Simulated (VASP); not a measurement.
# TlCu2O2 (I4/mmm) in VASP: notebook

The runs below take TlCu2O2 through single point, with PBEsol.

Program: VASP 6.6.1. These are calculated values, not measurements. Logs are shortened: lines on timing, memory, paths and dates and some standing lists are left out, and cuts for length are marked.

## (1) The cell of the first run

The structure is tetragonal, space group I4/mmm (No. 139). Conventional cell: a = 3.839 Å, b = 3.839 Å, c = 10.074 Å, α = 90.00°, β = 90.00°, γ = 90.00°. Within 3.9 Å of Tl (site symmetry 4/mmm) lie 10 O at 3.00 to 3.77 Å and 8 Cu at 3.17 Å and 4 Tl at 3.84 Å. Cu (site symmetry -4m2) has 4 O at 2.29 Å and 4 Cu at 2.71 Å within 3.0 Å. O (site symmetry 4mm) has 4 Cu at 2.29 Å and 1 O at 2.54 Å and 4 Tl at 3.00 Å within 3.0 Å.

## (2) Single point, PBEsol, collinear spin

Contents of INCAR:

```
SYSTEM = TlCu2O2
  PREC = Accurate
  ENCUT = 520
  EDIFF = 1E-6
  ISMEAR = 0
  SIGMA = 0.1
  LREAL = .FALSE.
  LASPH = .TRUE.
  NELM = 150
  ALGO = Normal
  ISIF = 2
  LWAVE = .FALSE.
  LCHARG = .FALSE.
  ISPIN = 2
  MAGMOM = 0 1 1 0 0
  LORBIT = 11
  LMAXMIX = 4
  GGA = PS
  NBANDS = 36
```

Contents of KPOINTS:

```
Automatic mesh
0
G
  6 6 6
  0 0 0
```

Contents of POSCAR:

```
TlCu2O2
1.0
   -1.9196993204      1.9196993204      5.0368348506
    1.9196993204     -1.9196993204      5.0368348506
    1.9196993204      1.9196993204     -5.0368348506
Tl Cu O
1 2 2
Direct
    0.0000000000      0.0000000000      0.0000000000
    0.2500000000      0.7500000000      0.5000000000
    0.7500000000      0.2500000000      0.5000000000
    0.6260000000      0.6260000000      0.0000000000
    0.3740000000      0.3740000000      0.0000000000
```

Potentials or basis: VASP PAW PBE potentials, release 64 (Tl_d, Cu, O).

On the command line:

```bash
$ cat potpaw_PBE.64/Tl_d/POTCAR potpaw_PBE.64/Cu/POTCAR potpaw_PBE.64/O/POTCAR > POTCAR
$ mpirun -np 1 vasp_std > vasp.out
```

OUTCAR:

```text
SYSTEM = TlCu2O2
   PREC = Accurate
   ENCUT = 520
   EDIFF = 1E-6
   ISMEAR = 0
   LREAL = .FALSE.
   LASPH = .TRUE.
   NELM = 150
   ISIF = 2
   ISPIN = 2
   LORBIT = 11
   GGA = PS

 ion  position               nearest neighbor table
   1  0.000  0.000  0.000-   4 3.00   4 3.00   5 3.00   4 3.00   5 3.00   5 3.00   4 3.00   5 3.00
                             2 3.17   3 3.17   3 3.17   2 3.17   3 3.17   2 3.17   2 3.17   3 3.17
   2  0.250  0.750  0.500-   5 2.29   4 2.29   5 2.29   4 2.29   3 2.71   3 2.71   3 2.71   3 2.71
                             1 3.17   1 3.17   1 3.17   1 3.17
   3  0.750  0.250  0.500-   5 2.29   4 2.29   5 2.29   4 2.29   2 2.71   2 2.71   2 2.71   2 2.71
                             1 3.17   1 3.17   1 3.17   1 3.17
   4  0.626  0.626  0.000-   2 2.29   3 2.29   2 2.29   3 2.29   1 3.00   1 3.00   1 3.00   1 3.00

   5  0.374  0.374  0.000-   2 2.29   3 2.29   2 2.29   3 2.29   1 3.00   1 3.00   1 3.00   1 3.00

  LATTYP: Found a body centered tetragonal cell.
 ALAT       =     3.8393986408
 C/A-ratio  =     2.6237623763

  Lattice vectors:

 A1 = (  -1.9196993204,   1.9196993204,   5.0368348506)
 A2 = (   1.9196993204,  -1.9196993204,   5.0368348506)
 A3 = (   1.9196993204,   1.9196993204,  -5.0368348506)

Analysis of symmetry for initial positions (statically):
=====================================================================
 Subroutine PRICEL returns:
 Original cell was already a primitive cell.

 Routine SETGRP: Setting up the symmetry group for a
 body centered tetragonal supercell.

 Subroutine GETGRP returns: Found 16 space group operations
 (whereof 16 operations were pure point group operations)
 out of a pool of 16 trial point group operations.

The static configuration has the point symmetry D_4h.

Analysis of symmetry for dynamics (positions and initial velocities):
=====================================================================
 Subroutine PRICEL returns:
 Original cell was already a primitive cell.

 Routine SETGRP: Setting up the symmetry group for a
 body centered tetragonal supercell.

 Subroutine GETGRP returns: Found 16 space group operations
 (whereof 16 operations were pure point group operations)
 out of a pool of 16 trial point group operations.

The dynamic configuration has the point symmetry D_4h.

Analysis of structural, dynamic, and magnetic symmetry:
=====================================================================
 Subroutine PRICEL returns:
 Original cell was already a primitive cell.

 Routine SETGRP: Setting up the symmetry group for a
 body centered tetragonal supercell.

 Subroutine GETGRP returns: Found 16 space group operations
 (whereof 16 operations were pure point group operations)
 out of a pool of 16 trial point group operations.

[... 146 lines left out ...]

 Free energy of the ion-electron system (eV)
  ---------------------------------------------------
  ext. energy  EPLUGINS =         0.00000000
  ---------------------------------------------------
  free energy    TOTEN  =       -21.75930671 eV

  energy without entropy =      -21.73487933  energy(sigma->0) =      -21.74709302

 E-fermi :   4.2012     XC(G=0): -11.1371

 val. band max:        4.2008780932   @ k =  -0.1667   0.1667   0.1667
 cond. band min:       4.2074229006   @ k =  -0.1667  -0.1667   0.1667
 fundamental gap:      0.0065448074
 Fermi energy:         4.2011504656

 spin component 1

 k-point     1 :       0.0000    0.0000    0.0000
  band No.  band energies     occupation
      1     -13.1078      1.00000
      2     -12.4398      1.00000
      3      -6.0786      1.00000
      4      -6.0534      1.00000
      5      -5.9429      1.00000
      6      -5.9429      1.00000
[... 901 lines left out ...]
     34      17.6076      0.00000
     35      18.0940      0.00000

 [... further k-points ...]

 spin component 2

 k-point     1 :       0.0000    0.0000    0.0000
  band No.  band energies     occupation
      1     -12.7177      1.00000
      2     -12.0149      1.00000
      3      -6.0801      1.00000
      4      -6.0557      1.00000
      5      -5.9450      1.00000
      6      -5.9450      1.00000
[... 901 lines left out ...]
     34      17.6235      0.00000
     35      18.1082      0.00000

 [... further k-points ...]

 [bands above 35 left out]

------------------------ aborting loop because EDIFF is reached ----------------------------------------

  FORCE on cell =-STRESS in cart. coord.  units (eV):
  Direction    XX          YY          ZZ          XY          YZ          ZX
  --------------------------------------------------------------------------------------
  -------------------------------------------------------------------------------------
  Total       -7.2487489     -7.2487489     -4.7061644      0.0000000      0.0000000      0.0000000
  in kB     -156.4190022   -156.4190022   -101.5531850      0.0000000      0.0000000      0.0000000
  external PRESSURE =    -138.1303965 kB  Pullay stress =       0.0000000 kB

 VOLUME and BASIS-vectors are now :
 -----------------------------------------------------------------------------
  energy-cutoff  :      520.00
  volume of cell :       74.25
      direct lattice vectors                 reciprocal lattice vectors
    -1.919699320  1.919699320  5.036834851     0.000000000  0.260457455  0.099268691
     1.919699320 -1.919699320  5.036834851     0.260457455  0.000000000  0.099268691
     1.919699320  1.919699320 -5.036834851     0.260457455  0.260457455  0.000000000

 POSITION                                       TOTAL-FORCE (eV/Angst)
 -----------------------------------------------------------------------------------
      0.00000      0.00000      0.00000         0.000000      0.000000      0.000000
      1.91970     -0.00000      2.51842         0.000000      0.000000      0.000000
     -0.00000      1.91970      2.51842         0.000000      0.000000      0.000000
      0.00000      0.00000      6.30612         0.000000      0.000000      2.191166
      0.00000      0.00000      3.76755        -0.000000     -0.000000     -2.191166
 -----------------------------------------------------------------------------------
    total drift:                                0.000000     -0.000000      0.000000

  FREE ENERGIE OF THE ION-ELECTRON SYSTEM (eV)
  ---------------------------------------------------
  free  energy   TOTEN  =       -21.7593067141 eV

  energy  without entropy=      -21.7348793319  energy(sigma->0) =      -21.74709302

 total charge

# of ion       s       p       d       tot
------------------------------------------
    1        1.233   0.208   9.668  11.109
    2        0.294   0.232   9.212   9.739
    3        0.294   0.232   9.212   9.739
    4        1.591   3.173   0.000   4.763
    5        1.591   3.173   0.000   4.763
--------------------------------------------------
tot          5.003   7.018  28.093  40.114

 magnetization (x)

# of ion       s       p       d       tot
------------------------------------------
    1        0.004  -0.009  -0.000  -0.006
    2       -0.008  -0.002   0.230   0.220
    3       -0.008  -0.002   0.230   0.220
    4        0.003   0.228   0.000   0.231
    5        0.003   0.228   0.000   0.231
--------------------------------------------------
tot         -0.007   0.443   0.459   0.894
```

OSZICAR:

```text
N       E                     dE             d eps       ncg     rms          rms(c)
DAV:   1     0.444079076919E+03    0.44408E+03   -0.21042E+04  4412   0.170E+03
DAV:   2     0.302468232420E+02   -0.41383E+03   -0.37780E+03  4520   0.397E+02
DAV:   3    -0.253967942477E+02   -0.55644E+02   -0.50578E+02  4976   0.147E+02
DAV:   4    -0.282425002957E+02   -0.28457E+01   -0.28038E+01  5656   0.348E+01
DAV:   5    -0.282970569015E+02   -0.54557E-01   -0.54537E-01  5344   0.448E+00    0.214E+01
DAV:   6    -0.350124774508E+02   -0.67154E+01   -0.74169E+01  5700   0.159E+02    0.261E+01
DAV:   7    -0.225678169318E+02    0.12445E+02   -0.20415E+01  5552   0.899E+01    0.890E+00
DAV:   8    -0.219343145614E+02    0.63350E+00   -0.33077E+00  6668   0.270E+01    0.444E+00
DAV:   9    -0.217658982334E+02    0.16842E+00   -0.93585E-01  6712   0.189E+01    0.142E+00
DAV:  10    -0.217679419946E+02   -0.20438E-02   -0.22256E-01  6656   0.806E+00    0.116E+00
DAV:  11    -0.217588548887E+02    0.90871E-02   -0.32991E-02  6020   0.434E+00    0.126E-01
DAV:  12    -0.217593791779E+02   -0.52429E-03   -0.42630E-03  6452   0.565E-01    0.119E-01
DAV:  13    -0.217592952463E+02    0.83932E-04   -0.52932E-04  6428   0.508E-01    0.354E-02
DAV:  14    -0.217593261918E+02   -0.30946E-04   -0.12855E-04  6644   0.129E-01    0.473E-02
DAV:  15    -0.217593066207E+02    0.19571E-04   -0.67838E-05  6012   0.215E-01    0.136E-02
DAV:  16    -0.217593067141E+02   -0.93396E-07   -0.92737E-06  6252   0.486E-02
   1 F= -.21759307E+02 E0= -.21747093E+02  d E =-.244274E-01  mag=     0.9244
```

stdout:

```text
POSCAR found type information on POSCAR TlCuO
 POSCAR found :  3 types and       5 ions
 scaLAPACK will be used
 -----------------------------------------------------------------------------
|                                                                             |
|                                                                             |
|     You enforced a specific xc type in the INCAR file but a different       |
|     I HOPE YOU KNOW WHAT YOU ARE DOING!                                     |
|                                                                             |
 -----------------------------------------------------------------------------

 LDA part: xc-table for (Slater+PW92), standard interpolation
 POSCAR, INCAR and KPOINTS ok, starting setup
 FFT: planning ... GRIDC
 FFT: planning ... GRID_SOFT
 FFT: planning ... GRID
 WAVECAR not read
 entering main loop
```

It took 3.5 min on 1 thread of AMD EPYC 9R45 (Zen 5), shared host; peak memory 0.44 GiB.

Results:

| Property | Result |
| --- | --- |
| Free energy | -21.7593 eV |
| Pressure | -13.8 GPa |
| Largest force | 2.191 eV/Å |
| Net moment | 0.92 μB per cell |
| Site moments | Tl -0.01; Cu +0.22; O +0.23 μB |
| Valence electrons inside the program's atomic spheres | Tl 11.11; Cu 9.74; O 4.76 |

Forces in eV/Å, atoms in the order of the input:
```
Tl   0.000  0.000  0.000
Cu   0.000  0.000  0.000
Cu   0.000  0.000  0.000
O    0.000  0.000  2.191
O    0.000  0.000 -2.191
```

Stress tensor (GPa, compression positive):
```
-15.64   0.00   0.00
  0.00 -15.64   0.00
  0.00   0.00 -10.16
```

Levels at points of the mesh, in eV from the Fermi level:
Spin up:
```csv
k point,band 20,band 21,band 22,band 23,band 24,band 25,band 26,band 27,band 28,band 29
"(0.00, 0.00, 0.00)",-0.95,-0.72,-0.39,-0.39,0.08,1.67,3.33,6.64,7.23,7.23
"(0.50, 0.00, 0.00)",-0.85,-0.67,-0.49,-0.39,-0.04,1.09,3.34,3.58,6.52,7.76
"(0.50, 0.50, 0.00)",-1.29,-1.04,-1.04,-0.76,-0.69,2.99,4.19,4.20,5.29,5.68
"(0.50, 0.50, 0.50)",-1.14,-0.82,-0.72,-0.17,-0.17,0.52,6.20,6.95,6.95,8.56
```
Spin down:
```csv
k point,band 20,band 21,band 22,band 23,band 24,band 25,band 26,band 27
"(0.00, 0.00, 0.00)",-0.68,-0.55,-0.06,-0.06,0.56,1.72,3.54,6.66
"(0.50, 0.00, 0.00)",-0.64,-0.35,-0.19,-0.09,0.33,1.18,3.52,3.74
"(0.50, 0.50, 0.00)",-1.03,-0.81,-0.72,-0.55,-0.47,3.15,4.33,4.37
"(0.50, 0.50, 0.50)",-0.85,-0.55,-0.43,0.18,0.18,0.89,6.22,7.06
```

Caveat: the cell stands under tension; the PAW data sets were made with another functional, which shifts forces and pressure a little; spin-orbit coupling is left out, which moves the levels of the heavy elements. With open d or f shells a metallic result of PBEsol can be an artefact of self-interaction; +U or a hybrid may open a gap.

## (3) Single point, PBEsol, collinear spin, ferromagnetic start

This run uses another cell than the first one, of 16.23 Å³/atom.

Contents of INCAR:

```
ALGO = Normal ; EDIFF = 1E-7
ENCUT = 520 ; GGA = PS
ISIF = 2 ; ISMEAR = 0
ISPIN = 2 ; LASPH = True
LCHARG = True ; LELF = True
LMAXMIX = 4 ; LORBIT = 11
LREAL = False ; LVHAR = True
LWAVE = False ; MAGMOM = 0 0.25 0.25 0.28 0.28
NBANDS = 36 ; NELM = 150
PREC = Accurate ; SIGMA = 0.1
```

Contents of KPOINTS:

```
k-points
0
Gamma
  6 6 6
```

Contents of POSCAR:

```
TlCu2O2
1.0
   -1.9683046201      1.9683046201      5.2373906661
    1.9683046201     -1.9683046201      5.2373906661
    1.9683046201      1.9683046201     -5.2373906661
Tl Cu O
1 2 2
Direct
    0.0000000000      0.0000000000      0.0000000000
    0.2500000000      0.7500000000      0.5000000000
    0.7500000000      0.2500000000      0.5000000000
    0.7406650930      0.7406650930      0.0000000000
    0.2593349070      0.2593349070      0.0000000000
```

Potentials or basis: VASP PAW PBE potentials, release 64 (Tl_d, Cu, O).

On the command line:

```bash
$ cat potpaw_PBE.64/Tl_d/POTCAR potpaw_PBE.64/Cu/POTCAR potpaw_PBE.64/O/POTCAR > POTCAR
$ mpirun -np 1 vasp_std > vasp.out
```

OUTCAR:

```text
EDIFF = 1E-7
   ENCUT = 520
   GGA = PS
   ISIF = 2
   ISMEAR = 0
   ISPIN = 2
   LASPH = True
   LORBIT = 11
   LREAL = False
   NELM = 150
   PREC = Accurate

 ion  position               nearest neighbor table
   1  0.000  0.000  0.000-   4 2.72   5 2.72   2 3.28   3 3.28   3 3.28   2 3.28   2 3.28   3 3.28
                             3 3.28   2 3.28
   2  0.250  0.750  0.500-   5 1.97   4 1.97   5 1.97   4 1.97   3 2.78   3 2.78   3 2.78   3 2.78
                             1 3.28   1 3.28   1 3.28   1 3.28
   3  0.750  0.250  0.500-   5 1.97   4 1.97   5 1.97   4 1.97   2 2.78   2 2.78   2 2.78   2 2.78
                             1 3.28   1 3.28   1 3.28   1 3.28
   4  0.741  0.741  0.000-   2 1.97   3 1.97   2 1.97   3 1.97   1 2.72
   5  0.259  0.259  0.000-   2 1.97   3 1.97   2 1.97   3 1.97   1 2.72

  LATTYP: Found a body centered tetragonal cell.
 ALAT       =     3.9366092402
 C/A-ratio  =     2.6608638788

  Lattice vectors:

 A1 = (  -1.9683046201,   1.9683046201,   5.2373906661)
 A2 = (   1.9683046201,  -1.9683046201,   5.2373906661)
[... 2045 lines left out ...]
  -------------------------------------------------------------------------------------
  Total        0.2755377      0.2755377      0.0378397      0.0000000      0.0000000      0.0000000
  in kB        5.4391626      5.4391626      0.7469623      0.0000000      0.0000000      0.0000000
  external PRESSURE =       3.8750958 kB  Pullay stress =       0.0000000 kB

 VOLUME and BASIS-vectors are now :
 -----------------------------------------------------------------------------
  energy-cutoff  :      520.00
  volume of cell :       81.16
      direct lattice vectors                 reciprocal lattice vectors
    -1.968304620  1.968304620  5.237390666     0.000000000  0.254025721  0.095467387
     1.968304620 -1.968304620  5.237390666     0.254025721  0.000000000  0.095467387
     1.968304620  1.968304620 -5.237390666     0.254025721  0.254025721  0.000000000

 POSITION                                       TOTAL-FORCE (eV/Angst)
 -----------------------------------------------------------------------------------
      0.00000      0.00000      0.00000         0.000000      0.000000     -0.000000
      1.96830     -0.00000      2.61870         0.000000      0.000000     -0.000000
     -0.00000      1.96830      2.61870         0.000000      0.000000     -0.000000
      0.00000      0.00000      7.75830        -0.000000     -0.000000     -0.005621
      0.00000      0.00000      2.71648        -0.000000     -0.000000      0.005621
 -----------------------------------------------------------------------------------
    total drift:                                0.000000     -0.000000      0.000000

  FREE ENERGIE OF THE ION-ELECTRON SYSTEM (eV)
  ---------------------------------------------------
  free  energy   TOTEN  =       -23.5493439013 eV

  energy  without entropy=      -23.5419973957  energy(sigma->0) =      -23.54567065

 total charge

# of ion       s       p       d       tot
------------------------------------------
    1        1.245   0.217   9.664  11.126
    2        0.377   0.369   9.193   9.940
    3        0.377   0.369   9.193   9.940
    4        1.570   3.368   0.000   4.938
    5        1.570   3.368   0.000   4.938
--------------------------------------------------
tot          5.139   7.691  28.050  40.881

 magnetization (x)

# of ion       s       p       d       tot
------------------------------------------
    1        0.000  -0.000   0.000  -0.000
    2        0.000   0.000   0.000   0.000
    3        0.000   0.000   0.000   0.000
    4       -0.000  -0.000   0.000  -0.000
    5       -0.000  -0.000   0.000  -0.000
--------------------------------------------------
tot          0.000  -0.000   0.000   0.000
```

stdout:

```text
POSCAR found type information on POSCAR TlCuO
 POSCAR found :  3 types and       5 ions
 scaLAPACK will be used
 -----------------------------------------------------------------------------
|                                                                             |
|                                                                             |
|     You enforced a specific xc type in the INCAR file but a different       |
|     I HOPE YOU KNOW WHAT YOU ARE DOING!                                     |
|                                                                             |
 -----------------------------------------------------------------------------

 LDA part: xc-table for (Slater+PW92), standard interpolation
 POSCAR, INCAR and KPOINTS ok, starting setup
 FFT: planning ... GRIDC
 FFT: planning ... GRID_SOFT
 FFT: planning ... GRID
 WAVECAR not read
 entering main loop
```

It took 4 min on 1 thread of AMD EPYC 9R45 (Zen 5), shared host; peak memory 0.44 GiB.

What came out:

| Quantity | Value |
| --- | --- |
| Free energy | -23.5493 eV |
| Pressure | 0.4 GPa |
| Largest force | 0.006 eV/Å |
| Net moment | 0.00 μB per cell |
| Valence electrons inside the program's atomic spheres | Tl 11.13; Cu 9.94; O 4.94 |

Forces in eV/Å, atoms in the order of the input:
```
Tl   0.000  0.000  0.000
Cu   0.000  0.000  0.000
Cu   0.000  0.000  0.000
O    0.000  0.000 -0.006
O    0.000  0.000  0.006
```

Caveat: the PAW data sets were made with another functional, which shifts forces and pressure a little; spin-orbit coupling is left out, which moves the levels of the heavy elements.

[end of part 1 of 2]
